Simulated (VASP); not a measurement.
# LaGaO3 (Pm-3m) in VASP: single point with HSE06

Aim: the single point of LaGaO3 with HSE06.

Program: VASP 6.6.1. These are calculated values, not measurements. Logs are shortened: lines on timing, memory, paths and dates and some standing lists are left out, and cuts for length are marked.

## Step 1: The cell of the first run

The structure is cubic, space group Pm-3m (No. 221). The conventional cell has a = 3.878 Å, b = 3.878 Å, c = 3.878 Å, α = 90.00°, β = 90.00°, γ = 90.00°. Within 3.6 Å of La (site symmetry m-3m) lie 12 O at 2.74 Å and 8 Ga at 3.36 Å. Ga (site symmetry m-3m) has 6 O at 1.94 Å within 2.6 Å. O (site symmetry 4/mmm) has 2 Ga at 1.94 Å within 2.6 Å.

## Step 2: Single point, HSE06

POSCAR

```
LaGaO3
1.0
    3.8781519029      0.0000000000      0.0000000000
    0.0000000000      3.8781519029      0.0000000000
    0.0000000000      0.0000000000      3.8781519029
La Ga O
1 1 3
Direct
    0.0000000000      0.0000000000      0.0000000000
    0.5000000000      0.5000000000      0.5000000000
    0.5000000000      0.5000000000      0.0000000000
    0.5000000000      0.0000000000      0.5000000000
    0.0000000000      0.5000000000      0.5000000000
```

INCAR.step1

```
SYSTEM = LaGaO3
ALGO     = Normal         ! electronic algorithm
EDIFF    = 1E-5           ! SCF threshold, eV
ENCUT    = 520            ! plane-wave cutoff, eV
GGA      = PE             ! functional
ISIF     = 2              ! what is computed and relaxed
ISMEAR   = 0              ! smearing method
LASPH    = .TRUE.         ! aspherical terms in the spheres
LCHARG   = .FALSE.        ! write CHGCAR
LREAL    = .FALSE.        ! projectors in reciprocal space
LWAVE    = .TRUE.         ! write WAVECAR
NBANDS   = 29             ! bands
NELM     = 100            ! most SCF steps
PREC     = Accurate       ! precision mode
SIGMA    = 0.01           ! smearing width, eV
```

INCAR.step2

```
SYSTEM = LaGaO3
ALGO     = Normal         ! electronic algorithm
EDIFF    = 1E-6           ! SCF threshold, eV
ENCUT    = 520            ! plane-wave cutoff, eV
GGA      = PE             ! functional
HFSCREEN = 0.2079         ! screening, 1/A
ISIF     = 2              ! what is computed and relaxed
ISMEAR   = 0              ! smearing method
ISTART   = 1            
LASPH    = .TRUE.         ! aspherical terms in the spheres
LCHARG   = .FALSE.        ! write CHGCAR
LHFCALC  = .TRUE.         ! exact exchange
LREAL    = .FALSE.        ! projectors in reciprocal space
LWAVE    = .FALSE.        ! write WAVECAR
NBANDS   = 29             ! bands
NELM     = 100            ! most SCF steps
PREC     = Accurate       ! precision mode
PRECFOCK = Fast         
SIGMA    = 0.01           ! smearing width, eV
```

KPOINTS

```
k-points
0
G
  4 4 4
  0 0 0
```

Potentials or basis: VASP PAW PBE potentials, release 64 (La, Ga_d, O).

The run is started by

```console
$ cat potpaw_PBE.64/La/POTCAR potpaw_PBE.64/Ga_d/POTCAR potpaw_PBE.64/O/POTCAR > POTCAR
$ cp INCAR.step1 INCAR
$ mpirun -np 1 vasp_std > vasp.out
$ cp INCAR.step2 INCAR
$ mpirun -np 1 vasp_std > vasp.out
```

OUTCAR:

```text
SYSTEM = LaGaO3
   EDIFF = 1E-6
   ENCUT = 520
   GGA = PE
   HFSCREEN = 0.2079
   ISIF = 2
   ISMEAR = 0
   ISTART = 1
   LASPH = .TRUE.
   LHFCALC = .TRUE.
   LREAL = .FALSE.
   NELM = 100
   PREC = Accurate
   PRECFOCK = Fast

 ion  position               nearest neighbor table
   1  0.000  0.000  0.000-   3 2.74   4 2.74   5 2.74   4 2.74   5 2.74   3 2.74   5 2.74   5 2.74
                             3 2.74   4 2.74   4 2.74   3 2.74
   2  0.500  0.500  0.500-   3 1.94   4 1.94   5 1.94   3 1.94   4 1.94   5 1.94
   3  0.500  0.500  0.000-   2 1.94   2 1.94   1 2.74   1 2.74   1 2.74   1 2.74
   4  0.500  0.000  0.500-   2 1.94   2 1.94   1 2.74   1 2.74   1 2.74   1 2.74
   5  0.000  0.500  0.500-   2 1.94   2 1.94   1 2.74   1 2.74   1 2.74   1 2.74

  LATTYP: Found a simple cubic cell.
 ALAT       =     3.8781519029

  Lattice vectors:

 A1 = (   3.8781519029,   0.0000000000,   0.0000000000)
 A2 = (   0.0000000000,   3.8781519029,   0.0000000000)
 A3 = (   0.0000000000,   0.0000000000,   3.8781519029)

Analysis of symmetry for initial positions (statically):
=====================================================================
 Subroutine PRICEL returns:
 Original cell was already a primitive cell.

 Routine SETGRP: Setting up the symmetry group for a
 simple cubic supercell.

 Subroutine GETGRP returns: Found 48 space group operations
 (whereof 48 operations were pure point group operations)
 out of a pool of 48 trial point group operations.

The static configuration has the point symmetry O_h .

Analysis of symmetry for dynamics (positions and initial velocities):
=====================================================================
 Subroutine PRICEL returns:
 Original cell was already a primitive cell.

 Routine SETGRP: Setting up the symmetry group for a
 simple cubic supercell.

 Subroutine GETGRP returns: Found 48 space group operations
 (whereof 48 operations were pure point group operations)
 out of a pool of 48 trial point group operations.

The dynamic configuration has the point symmetry O_h .

 Subroutine INISYM returns: Found 48 space group operations
 (whereof 48 operations are pure point group operations),
 and found     1 'primitive' translations

----------------------------------------------------------------------------------------

                                     Primitive cell

  volume of cell :      58.3276

  direct lattice vectors                    reciprocal lattice vectors
     3.878151903  0.000000000  0.000000000     0.257854779  0.000000000  0.000000000
     0.000000000  3.878151903  0.000000000     0.000000000  0.257854779  0.000000000
     0.000000000  0.000000000  3.878151903     0.000000000  0.000000000  0.257854779

  length of vectors
     3.878151903  3.878151903  3.878151903     0.257854779  0.257854779  0.257854779

  position of ions in fractional coordinates (direct lattice)
     0.000000000  0.000000000  0.000000000
     0.500000000  0.500000000  0.500000000
     0.500000000  0.500000000  0.000000000
     0.500000000  0.000000000  0.500000000
     0.000000000  0.500000000  0.500000000

  ion indices of the primitive-cell ions
   primitive index   ion index
                 1           1
                 2           2
                 3           3
                 4           4
                 5           5

----------------------------------------------------------------------------------------

 KPOINTS: k-points

Automatic generation of k-mesh.
 Grid dimensions read from file:
 generate k-points for:    4    4    4

 Generating k-lattice:

  Cartesian coordinates                     Fractional coordinates (reciprocal lattice)
     0.064463695  0.000000000  0.000000000     0.250000000  0.000000000  0.000000000
     0.000000000  0.064463695  0.000000000     0.000000000  0.250000000  0.000000000
     0.000000000  0.000000000  0.064463695     0.000000000  0.000000000  0.250000000

  Length of vectors
     0.064463695  0.064463695  0.064463695

  Shift w.r.t. Gamma in fractional coordinates (k-lattice)
     0.000000000  0.000000000  0.000000000

 Subroutine IBZKPT returns following result:
 ===========================================

 Found     10 irreducible k-points:

 Following reciprocal coordinates:
            Coordinates               Weight
  0.000000  0.000000  0.000000      1.000000
  0.250000  0.000000  0.000000      6.000000
  0.500000  0.000000  0.000000      3.000000
  0.250000  0.250000  0.000000     12.000000
  0.500000  0.250000  0.000000     12.000000
  0.500000  0.500000  0.000000      3.000000
  0.250000  0.250000  0.250000      8.000000
  0.500000  0.250000  0.250000     12.000000
  0.500000  0.500000  0.250000      6.000000
  0.500000  0.500000  0.500000      1.000000
   k-points           NKPTS =     10   k-points in BZ     NKDIM =     64   number of bands    NBANDS=     29
   number of dos      NEDOS =    301   number of ions     NIONS =      5
   total plane-waves  NPLWV =  27000
   dimension x,y,z NGX =    30 NGY =   30 NGZ =   30
   dimension x,y,z NGXF=    60 NGYF=   60 NGZF=   60
   ions per type =               1   1   3
   NGX,Y,Z   is equivalent  to a cutoff of  12.86, 12.86, 12.86 a.u.
   NGXF,Y,Z  is equivalent  to a cutoff of  25.72, 25.72, 25.72 a.u.
 SYSTEM =  LaGaO3
   PREC   = accura    normal or accurate (medium, high low for compatibility)
   ISTART =      1    job   : 0-new  1-cont  2-samecut
   ICHARG =      0    charge: 1-file 2-atom 10-const
   ISPIN  =      1    spin polarized calculation?
   LNONCOLLINEAR =      F non collinear calculations
   LSORBIT =      F    spin-orbit coupling
   LASPH  =      T    aspherical Exc in radial PAW
   ENCUT  =  520.0 eV  38.22 Ry    6.18 a.u.   7.21  7.21  7.21*2*pi/ulx,y,z
   NELM   =    100;   NELMIN=  2; NELMDL=  0     # of ELM steps
   EDIFF  = 0.1E-05   stopping-criterion for ELM
   LREAL  =      F    real-space projection
   EDIFFG = 0.1E-04   stopping-criterion for IOM
   NSW    =      0    number of steps for IOM
   IBRION =     -1    ionic relax: 0-MD 1-quasi-New 2-CG
   NFREE  =      0    steps in history (QN), initial steepest desc. (CG)
   ISIF   =      2    stress and relaxation
   ISYM   =      3    0-nonsym 1-usesym 2-fastsym
   POTIM  = 0.5000    time-step for ionic-motion
   TEBEG  =    0.0;   TEEND  =   0.0 temperature during run
   PSTRESS=    0.0 pullay stress
   NELECT =      42.0000    total number of electrons
   NUPDOWN=      -1.0000    fix difference up-down
   EMIN   =  10.00;   EMAX   =-10.00  energy-range for DOS
   EFERMI =   0.00;   METHOD = LEGACY
   ISMEAR =     0;   SIGMA  =   0.01  broadening in eV -4-tet -1-fermi 0-gaus
   EFERMI_NEDOS =   21; number of points for ismear=-14 and -15
   IALGO  =     38    algorithm
   IMIX   =      1    mixing-type and parameters
     AMIX     =   0.40;   BMIX     =  1.00
     AMIX_MAG =   1.60;   BMIX_MAG =  1.00
  volume/ion in A,a.u.               =      11.67        78.72
  Fermi-wavevector in a.u.,A,eV,Ry     =   1.467348  2.772886 29.294840  2.153110
  Thomas-Fermi vector in A             =   2.582976
   LORBIT       =      0    0 simple, 1 ext, 2 COOP (PROOUT), +10 PAW based schemes
   GGA     = PE    functional components
   LHFCALC =     T    Hartree Fock is set to
   PRECFOCK=fast      Normal, Fast or Accurate (Low or Medium for compatibility)
   ENCUT4O =  -1.0   cutoff for four orbital integrals eV
   NKREDX  =     1    reduce k-point grid by
   NKREDY  =     1    reduce k-point grid by
   NKREDZ  =     1    reduce k-point grid by
   AEXX    =    0.2500 exact exchange contribution
   HFSCREEN=    0.2079 screening length (either q_TF or 0.3 A-1)
   HFSCREENC=   0.2079 screening length for correlation (either q_TF or 0.3 A-1)
   ENCUTFOCK=  -1.0 apply spherical cutoff to Coloumb kernel
   IVDW    =     0    specifies the selected vdW correction
   LEPSILON=     F    determine dielectric tensor
   LRPA    =     F    only Hartree local field effects (RPA)
 non-spin polarized calculation
 Gauss-broadening in eV      SIGMA  =   0.01
  energy-cutoff  :      520.00
  volume of cell :       58.33
 maximum number of plane-waves:      1596
 NGX is ok and might be reduce to    30
  NGX = 16; NGY = 16; NGZ = 16

 number of electron      42.0000009 magnetization

 Free energy of the ion-electron system (eV)
  ---------------------------------------------------
  ext. energy  EPLUGINS =         0.00000000
  ---------------------------------------------------
  free energy    TOTEN  =       -43.23845451 eV

  energy without entropy =      -43.23845451  energy(sigma->0) =      -43.23845451

 E-fermi :   6.1177     XC(G=0):  -9.7349

 val. band max:        6.0597927294   @ k =   0.5000   0.5000   0.5000
 cond. band min:      10.7810903995   @ k =   0.0000   0.0000   0.0000
 fundamental gap:      4.7212976701
 Fermi energy:         6.1176611132

 k-point     1 :       0.0000    0.0000    0.0000
  band No.  band energies     occupation
      1     -26.6190      2.00000
      2     -13.6184      2.00000
      3     -12.1865      2.00000
      4     -12.1865      2.00000
      5      -9.0143      2.00000
      6      -9.0143      2.00000
[... 21 lines left out ...]
     28      13.5615      0.00000
     29      13.7264      0.00000

 k-point     2 :       0.2500    0.0000    0.0000
  band No.  band energies     occupation
      1     -26.5824      2.00000
      2     -13.7200      2.00000
      3     -12.2625      2.00000
      4     -12.1641      2.00000
      5      -8.9707      2.00000
      6      -8.9707      2.00000
[... 21 lines left out ...]
     28      13.6172      0.00000
     29      13.6173      0.00000

 k-point     3 :       0.5000    0.0000    0.0000
  band No.  band energies     occupation
      1     -26.5453      2.00000
      2     -13.9074      2.00000
      3     -12.1449      2.00000
      4     -12.1416      2.00000
      5      -8.9298      2.00000
      6      -8.9298      2.00000
[... 21 lines left out ...]
     28      13.6064      0.00000
     29      13.6064      0.00000

 k-point     4 :       0.2500    0.2500    0.0000
  band No.  band energies     occupation
      1     -26.5487      2.00000
      2     -13.5879      2.00000
      3     -12.4552      2.00000
      4     -12.1593      2.00000
      5      -8.9327      2.00000
      6      -8.9028      2.00000
[... 21 lines left out ...]
     28      13.5279      0.00000
     29      13.6798      0.00000

 k-point     5 :       0.5000    0.2500    0.0000
  band No.  band energies     occupation
      1     -26.5145      2.00000
      2     -13.5486      2.00000
      3     -12.4396      2.00000
      4     -12.2035      2.00000
      5      -8.8337      2.00000
      6      -8.7542      2.00000
[... 21 lines left out ...]
     28      13.4717      0.00000
     29      13.9860      0.00000
[... 62 lines left out ...]
     28      13.6935      0.00000
     29      13.8825      0.00000

 k-point     8 :       0.5000    0.2500    0.2500
  band No.  band energies     occupation
      1     -26.4858      2.00000
      2     -13.2088      2.00000
      3     -12.4437      2.00000
      4     -12.1610      2.00000
      5      -9.2970      2.00000
      6      -8.8880      2.00000
[... 21 lines left out ...]
     28      13.6004      0.00000
     29      13.9888      0.00000

 k-point     9 :       0.5000    0.5000    0.2500
  band No.  band energies     occupation
      1     -26.4567      2.00000
      2     -12.4898      2.00000
      3     -12.4757      2.00000
      4     -12.4757      2.00000
      5      -9.2290      2.00000
      6      -9.1001      2.00000
[... 21 lines left out ...]
     28      13.4917      0.00000
     29      13.5762      0.00000

 k-point    10 :       0.5000    0.5000    0.5000
  band No.  band energies     occupation
      1     -26.4298      2.00000
      2     -12.1735      2.00000
      3     -12.1735      2.00000
      4     -12.1734      2.00000
      5      -9.6339      2.00000
      6      -9.6339      2.00000
[... 21 lines left out ...]
     28      13.4368      0.00000
     29      13.6699      0.00000

------------------------ aborting loop because EDIFF is reached ----------------------------------------

  FORCE on cell =-STRESS in cart. coord.  units (eV):
  Direction    XX          YY          ZZ          XY          YZ          ZX
  --------------------------------------------------------------------------------------
  -------------------------------------------------------------------------------------
  Total       -0.2324542     -0.2324542     -0.2324542      0.0000000      0.0000000      0.0000000
  in kB       -6.3851855     -6.3851855     -6.3851855      0.0000000      0.0000000      0.0000000
  external PRESSURE =      -6.3851855 kB  Pullay stress =       0.0000000 kB

 VOLUME and BASIS-vectors are now :
 -----------------------------------------------------------------------------
  energy-cutoff  :      520.00
  volume of cell :       58.33
      direct lattice vectors                 reciprocal lattice vectors
     3.878151903  0.000000000  0.000000000     0.257854779  0.000000000  0.000000000
     0.000000000  3.878151903  0.000000000     0.000000000  0.257854779  0.000000000
     0.000000000  0.000000000  3.878151903     0.000000000  0.000000000  0.257854779

 POSITION                                       TOTAL-FORCE (eV/Angst)
 -----------------------------------------------------------------------------------
      0.00000      0.00000      0.00000         0.000000      0.000000      0.000000
      1.93908      1.93908      1.93908         0.000000      0.000000      0.000000
      1.93908      1.93908      0.00000         0.000000      0.000000      0.000000
      1.93908      0.00000      1.93908         0.000000      0.000000      0.000000
      0.00000      1.93908      1.93908         0.000000      0.000000      0.000000
 -----------------------------------------------------------------------------------
    total drift:                                0.000005     -0.000003     -0.000007

  FREE ENERGIE OF THE ION-ELECTRON SYSTEM (eV)
  ---------------------------------------------------
  free  energy   TOTEN  =       -43.2384545052 eV

  energy  without entropy=      -43.2384545052  energy(sigma->0) =      -43.23845451
```

It took 15 min on 1 thread of Intel Xeon Platinum 8488C (Sapphire Rapids), shared host; peak memory 0.3 GiB.

What came out:

```
Free energy            : -43.2385 eV
Pressure               : -0.6 GPa
Band gap on the k mesh : 4.72 eV (least direct gap 4.99 eV)
```

Levels at points of the mesh, in eV from the valence-band top:
| k point | band 18 | band 19 | band 20 | band 21 | band 22 | band 23 | band 24 | band 25 |
| --- | --- | --- | --- | --- | --- | --- | --- | --- |
| (0.00, 0.00, 0.00) | -1.43 | -0.27 | -0.27 | -0.27 | 4.72 | 4.72 | 5.67 | 7.27 |
| (0.50, 0.00, 0.00) | -1.48 | -1.48 | -1.19 | -1.19 | 6.87 | 7.12 | 7.23 | 7.36 |
| (0.50, 0.50, 0.00) | -1.49 | -1.49 | -0.08 | -0.06 | 6.91 | 6.91 | 7.24 | 7.30 |
| (0.50, 0.50, 0.50) | -0.06 | 0.00 | 0.00 | 0.00 | 6.61 | 6.61 | 6.63 | 7.11 |

Caveat: the PAW data sets were made with another functional, which shifts forces and pressure a little; spin-orbit coupling is left out, which moves the levels of the heavy elements.
